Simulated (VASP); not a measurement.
A convergence study with VASP on Sc (space group no. 194 when undisturbed): a few settings are varied, all else stays as given below, so the limit is that of these other settings. One atom is moved off its site, so that forces are finite.

```yaml
crystal:
  lattice:
    - [1.65996, -2.87514, 0.00000]
    - [1.65996, 2.87514, 0.00000]
    - [0.00000, 0.00000, 5.28581]
  atoms:
    - { symbol: Sc, position: [0.33333, 0.66667, 0.25946] }
    - { symbol: Sc, position: [0.66667, 0.33333, 0.75000] }
```

All values below come from PBE GGA, VASP's PBE PAW potentials (set 64) (plane waves; VASP 6.6.1). The last row used: 300 eV cut-off, 22×22×12 Γ-centred mesh shifted by (0.5, 0.5, 0.5), Fermi-Dirac smearing of 0.10 eV, potentials Sc_sv.

```csv
setting,E (eV/atom),pressure (GPa),largest force (eV/Å),irreducible k-points
2×2×1 mesh,-5.9466,4.59,0.062,2
2×2×2 mesh,-6.1440,0.84,0.161,3
3×3×2 mesh,-6.2497,-1.13,0.164,6
4×4×2 mesh,-6.2369,-1.31,0.167,10
5×5×3 mesh,…,…,…,24
6×6×4 mesh,…,…,…,42
7×7×4 mesh,-6.2413,-1.33,0.172,56
8×8×5 mesh,-6.2444,-1.40,0.172,92
9×9×5 mesh,-6.2441,-1.40,0.172,115
10×10×6 mesh,-6.2440,-1.39,0.172,165
11×11×6 mesh,-6.2440,-1.39,0.172,198
12×12×7 mesh,-6.2438,-1.39,0.172,276
13×13×7 mesh,-6.2439,-1.39,0.172,322
15×15×8 mesh,-6.2439,-1.39,0.172,480
16×16×9 mesh,-6.2439,-1.39,0.172,616
18×18×10 mesh,-6.2439,-1.39,0.172,855
20×20×11 mesh,-6.2439,-1.39,0.172,1160
22×22×12 mesh,-6.2439,-1.39,0.172,1518
```

### Question
Complete the blanks.

### Answer

- 5×5×3 mesh, E (eV/atom): -6.2537
- 5×5×3 mesh, pressure (GPa): -1.48
- 5×5×3 mesh, largest force (eV/Å): 0.174
- 6×6×4 mesh, E (eV/atom): -6.2410
- 6×6×4 mesh, pressure (GPa): -1.32
- 6×6×4 mesh, largest force (eV/Å): 0.171

Left out are rungs that failed or repeat a setting and relaxations that didn't move; long series are thinned to 24 rows.

The structure is a typed Sc crystal (space group no. 194). The cell was not relaxed at this level, it is distorted from the ideal structure.
